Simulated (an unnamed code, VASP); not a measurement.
# Te2W: VASP beside the unnamed code, part 2 of 2

One calculation is typed for both programs; each brings its own data sets. How far apart do they land? The cell is taken from a series of runs on this material, whose earlier steps may have relaxed, scaled, displaced or heated it; both programs get it as it stands.

VASP 6.6.1 and the unnamed code.

So far: Set-up; VASP: zone-centre phonons, LDA.

### Step 3. The unnamed code: zone-centre phonons, LDA

Level of this step: the unnamed code beside VASP: Kohn-Sham DFT, plane waves, LDA (unnamed code).

The unnamed code runs on its PAW soft_1 files.

The same cell, functional (in two slightly different forms), mesh and smearing now go to the unnamed code, which takes its cutoff from its data sets.

Contents of input.yaml:

```yaml
crystal:
  lattice:
    - [3.3460981392, 0.0, 0.0]
    - [-1.6730490696, 2.9569448899, 0.0]
    - [0.0, 0.0, 30.424]
  atoms:
    - { symbol: W, position: [0.0, 0.0, 0.328687878] }
    - { symbol: Te, position: [0.3310385317, 0.6620770635, 0.3902598184] }
    - { symbol: Te, position: [0.6689614683, 0.3379229365, 0.2671159376] }
  periodic: [true, true, false]
kpoints:
  mp_grid: { grid: [15, 15, 1] }
hamiltonian:
  xc: lda
  pseudopotentials: { kind: paw, paw: { folder: soft_1 }, xc_functional: pbe }
scf:
  occupations: { method: methfessel_paxton, width: 0.2 }
output:
  eigenvalues: true
phonons:
  method: dfpt
```

Launch:

```bash
$ dft run input.yaml --threads 4 --pin off --max-ram 16384MiB --backend cpu --events-out ev --progress --plain --runs-dir out
```

Numbers of over 12 decimals in the logs are rounded to 6 here.

What it wrote:

```text
Warning: crystal.symmetry: narrowed to the stabiliser of the run's FFT grids — unitary ops 4 → 2. A phonons.method: dfpt run fills in the rows of the dynamical matrix that it does not solve by its symmetry operations, which is exact only for operations that map its FFT grids onto themselves: filled in by any other, the frequencies could depend on the order in which like atoms are typed, or, by more than the grids' own error, on where the crystal sits among the grids' points. Excluded: 2 operations. The run can therefore solve more perturbations, solve them on more k-points, or both, and cost more. [rest of the remark cut]
Engine: dft, aarch64-unknown-linux-gnu
Pseudopotentials: kind: paw
Pseudopotential: W, paw, valence charge 14, recommended cutoff 420 eV (normal), soft_1/W.paw
Pseudopotential: Te, paw, valence charge 16, recommended cutoff 420 eV (normal), soft_1/Te.paw
Functional definition: SPW92
  exchange = slater_x
  correlation = pw_c
Crystal: 3 atoms, lattice volume = 301.022 Å³
Basis set: ecut = 420 eV, 5913 PW (Γ), exchange–correlation on 48×48×432 points (8 copies of the dense FFT grid, shifted against one another)
Bands: 28, of which v1, the nominal top of the filled ones, is band 23 counted from 1 (22 counted from 0)
Symmetry: 4 space group operations
k-points: 64 of 225 (irreducible under 2 space group operations, time reversal used)
Non-local potential: W, projectors of the file, l = 0: 3, l = 1: 2, l = 2: 2, l = 3: 1
Non-local potential: Te, projectors of the file, l = 0: 2, l = 1: 2, l = 2: 2, l = 3: 1
PAW form: soft (Blöchl's): semilocal exchange-correlation on the pseudo side does not see the compensation charge
PAW frozen core: W, regenerated for the run's functional, and the local potential with it (the file was generated under x = pbe(κ = 0.804, μ = 0.219515), c = pbe(β = 0.066725))
PAW frozen core: Te, regenerated for the run's functional, and the local potential with it (the file was generated under x = pbe(κ = 0.804, μ = 0.219515), c = pbe(β = 0.066725))
PAW one-centre angular grid: W, 590 points (default); XC on 64 Gauss nodes
PAW one-centre angular grid: Te, 590 points (default); XC on 64 Gauss nodes
Initial density: superposition of atomic densities (neutral atoms: chi_scale 0, normalization atom)
Initial wavefunctions: pseudopotential atomic-orbital guess
Functional: x = slater, c = lda
SCF iter   1: F=—  HF=-23785.422918 eV  |F-HF|=—  |Δ(HF+E_count)|=         —  Δρ=1.54e-2  dr2=3.97e0  ethr=3.10e-3  ⟨swp⟩=15.9  Hψ=13957  notcnv=0
preconditioner: auto → LDOS  [metal: Δε(μ)=0.091 eV  Ē_g=7.895 eV  σ=0.200 eV  W_gap=0.36  n_scr=18 (ndim 8)  ℏωp=9.1 eV  f_vac=0.735  D(μ)=0.68/eV (n_scr^D=6)  β→1.0]
SCF iter   2: F=—  HF=-23786.117495 eV  |F-HF|=—  |Δ(HF+E_count)|=   6.95e-1  S|Δr|=    0.00e0  Δρ=2.29e-2  dr2=1.10e1  ethr=3.10e-3  ⟨swp⟩=5.4  Hψ=5239  notcnv=0  defer=6  recentre
SCF iter   3: F=—  HF=-23784.852444 eV  |F-HF|=—  |Δ(HF+E_count)|=    1.27e0  S|Δr|=    0.00e0  Δρ=5.01e-3  dr2=4.03e-1  ethr=3.10e-3  ⟨swp⟩=5.6  Hψ=6047  notcnv=0  defer=8
SCF iter   4: F=—  HF=-23784.794465 eV  |F-HF|=—  |Δ(HF+E_count)|=   5.80e-2  S|Δr|=    0.00e0  Δρ=4.68e-4  dr2=1.97e-3  ethr=8.76e-4  ⟨swp⟩=2.9  Hψ=3244  notcnv=0  defer=12
SCF iter   5: F=—  HF=-23784.793802 eV  |F-HF|=—  |Δ(HF+E_count)|=   6.62e-4  S|Δr|=    0.00e0  Δρ=2.01e-4  dr2=1.71e-4  ethr=4.29e-6  ⟨swp⟩=4.3  Hψ=4432  notcnv=0  defer=12
SCF iter   6: F=—  HF=-23784.793760 eV  |F-HF|=—  |Δ(HF+E_count)|=   4.27e-5  S|Δr|=    0.00e0  Δρ=7.88e-5  dr2=2.91e-5  ethr=3.72e-7  ⟨swp⟩=4.2  Hψ=4606  notcnv=0  defer=12
SCF iter   7: F=—  HF=-23784.793749 eV  |F-HF|=—  |Δ(HF+E_count)|=   1.06e-5  S|Δr|=    0.00e0  Δρ=2.00e-5  dr2=4.07e-7  ethr=6.33e-8  ⟨swp⟩=3.8  Hψ=3888  notcnv=0  defer=12
SCF iter   8: F=—  HF=-23784.793745 eV  |F-HF|=—  |Δ(HF+E_count)|=   4.46e-6  S|Δr|=    0.00e0  Δρ=3.80e-6  dr2=2.85e-8  ethr=8.84e-10  ⟨swp⟩=4.2  Hψ=4236  notcnv=0  defer=12
SCF iter   9: F=—  HF=-23784.793745 eV  |F-HF|=—  |Δ(HF+E_count)|=   1.38e-7  S|Δr|=    0.00e0  Δρ=5.22e-7  dr2=6.79e-10  ethr=6.19e-11  ⟨swp⟩=3.6  Hψ=3869  notcnv=0  defer=12
SCF iter  10: F=—  HF=-23784.793745 eV  |F-HF|=—  |Δ(HF+E_count)|=   6.67e-9  S|Δr|=    0.00e0  Δρ=1.44e-7  dr2=7.76e-11  ethr=1.48e-12  ⟨swp⟩=4.0  Hψ=4506  notcnv=0  defer=12
SCF iter  11: F=-23784.793745 eV  HF=-23784.793745 eV  |F-HF|=2.91e-11  |Δ(HF+E_count)|=  8.11e-10  S|Δr|=    0.00e0  Δρ=2.86e-8  dr2=3.62e-12  ethr=1.00e-12  ⟨swp⟩=18.6  Hψ=15436  notcnv=0
SCF 1 converged in 11 iterations: F = -23784.793745 eV  dr2 = 3.62e-12
  greatest PAW one-centre occupation: 0.999 electrons in one spin orbital (limit 2), on the W atom at site 0 (counted from 0), in its partial waves of l = 0
DFPT response loops at Γ: preconditioner auto → none (partly filled bands, converged f_vac=0.739); β = 0.50; Broyden in place of MSR1
SCF converged after 11 iterations
Stability not checked: this state was not tested for a lower state beside it, because cold or Methfessel-Paxton smearing, or corrected tetrahedra, fill the levels in a way that the test cannot read (fill_not_monotonic; see scf.lower_state_search)
Free energy (F): -23784.793745 eV
Harris-Foulkes:  -23784.793745 eV  (|F-HF|=2.91e-11)
Internal energy: -23784.800107 eV  (E = F + TS)
E sigma→0 (E₀):  -23784.795335 eV
Entropy (-TS):   0.006362 eV (2.121 meV/atom)
Fermi energy:    -4.249233 eV
Step filling:    the computed levels leave a gap of 0.0260 eV = 0.1 smearing widths at the electron count; against every level under it full and every level over it empty, smearing changes F+E_penalty+E_count by +1.882 meV and its σ→0 estimate by +0.292 meV
--- Per-component energies (eV) ---
  E_band       = -1416.205496
  E_kinetic    = 774.443901
  E_local      = -114088.026705  (includes V_loc(G=0)·N_el)
  E_nonlocal   = 125.291479
  E_hartree    = 56588.865187
  E_xc         = -511.174116
  E_vxc        = -438.468646  (∫ρ·V_xc dr)
  E_paw        = -17364.056689  (= ΣΔE_a)
  E_vpaw       = -967.175981  (= ΣTr[D̂ρ^β])
  E_aug_tail   = 0.000288  (compensation charges beyond the density's cutoff)
  E_ewald      = 50688.216014
  E_core_change = 1.640534  (= ΣΔE_core)
  E_smearing   = 0.006362  (= −TS)
  E_closure    = 0.000000  (closes the sum)
  Σ components = -23784.793745   (vs F -23784.793745, Δ=0.00e0)
--- Band table (eV; the first three rows and the last of 64) ---
  k-point 0: bands = [... 19 lower, -6.6322, -5.9465, -4.9162, -4.7247, -2.6107, -2.3758, -0.9166 (-0.9175°), -0.5863, ... 1 higher]
  k-point 1: bands = [... 19 lower, -6.5930, -5.9403, -5.0904, -4.8304, -2.9350, -2.3348, -0.8013 (-0.8023°), -0.7324, ... 1 higher]
  k-point 2: bands = [... 19 lower, -6.5055, -6.0519, -5.5471, -5.0535, -3.4423, -2.3036, -1.5929 (-1.5929°), -0.5430, ... 1 higher]
  k-point 63: bands = [... 19 lower, -8.1146, -7.8498, -7.0050, -4.5512, -4.0786, -2.8566, -2.2622, -0.7229, ... 1 higher]
  ° read free of the cell's end (the report's vacuum.weakly_bound_levels)
--- Phonons (Γ-DFPT): 9 representative perturbations + reference, on 64 of 225 k-points (Σ response iterations 37) ---
  ASR residual: 3.240e-5 → 0.000e0 eV/Å²; symmetrization residual: 2.203e-5 eV/Å²
  The last average, over the group as it would stand without the narrowing to the FFT grids, took up to 3.577e-6 eV/Å² of the zone centre's force constants
  ASR residual per site (eV/Å²): 3.24e-5 1.96e-5 2.34e-5
  Γ frequencies (cm⁻¹): 0.00 0.00 0.00 118.39 119.13 155.06 158.24 172.50 217.64
  non-analytic LO–TO correction: not included (Born effective charges unavailable; polar crystals: no LO–TO splitting at Γ)
```

Run time: 2.1 min. Hardware: 4 threads of Arm Neoverse V2, shared host; peak memory 1.8 GiB.

### Step 4. Comparison

Known differences besides the potentials themselves: the unnamed code cuts the interaction across the vacuum, VASP repeats the sheet without a dipole correction; the data sets hold 46 valence electrons in the unnamed code (on its PAW soft_1 files) and 18 in VASP; the cutoff is 420 eV in the unnamed code and 600 eV in VASP; VASP's log shows a relativistic correction to its local exchange, the unnamed code's none. Total energies have different zeros and are not compared.

Compared:

```
             quantity  unnamed  VASP  difference
optical mode 1 (cm⁻¹)   118.4  118.2     +0.12 %
optical mode 2 (cm⁻¹)   119.1  119.0     +0.14 %
optical mode 3 (cm⁻¹)   155.1  154.3     +0.47 %
optical mode 4 (cm⁻¹)   158.2  157.5     +0.46 %
optical mode 5 (cm⁻¹)   172.5  173.8     -0.76 %
optical mode 6 (cm⁻¹)   217.6  216.7     +0.44 %
```

Modes are paired by rising frequency, not by their patterns, so a pair may set unlike modes beside each other; they are those without the splitting of longitudinal modes. Where the cell holds vacuum, a pressure given here is an average over it and none of the material.

### Step 5. Summary of results

| Quantity | Value |
| --- | --- |
| r.m.s. difference of the optical zone-centre modes, each program's sorted by frequency (zone-centre phonons, LDA) | 0.79 cm⁻¹ |
| difference in optical mode 5 (zone-centre phonons, LDA) | -0.8 % |

**Reading.** The r.m.s. difference of the optical zone-centre modes, each program's sorted by frequency is 0.79 cm⁻¹ (zone-centre phonons, LDA). The data sets hold unlike numbers of valence electrons (46 in the unnamed code and 18 in VASP), so part of the differences may come from the potentials. Among the rows given in per cent, the largest difference of the zone-centre phonons, LDA pair is in optical mode 5, -0.8 %. Such differences can come from data sets, numerical settings and the points named under the comparisons, not from the functional's error against experiment.

[Lines on the potential files, build, host, timing and source positions are cut from VASP's logs without a mark.]

[Logs are printed without paths, hosts, clocks, repeated set-up lines and the standing remarks that a program may print on its own settings, such as how far it seeks lower states.]

[Hosts, paths, dates, database ids (printed as entryN), source tags and the programs' standing remarks are cut or masked in the printed files.]

[VASP runs that did not converge can be left out without a line of their own.]
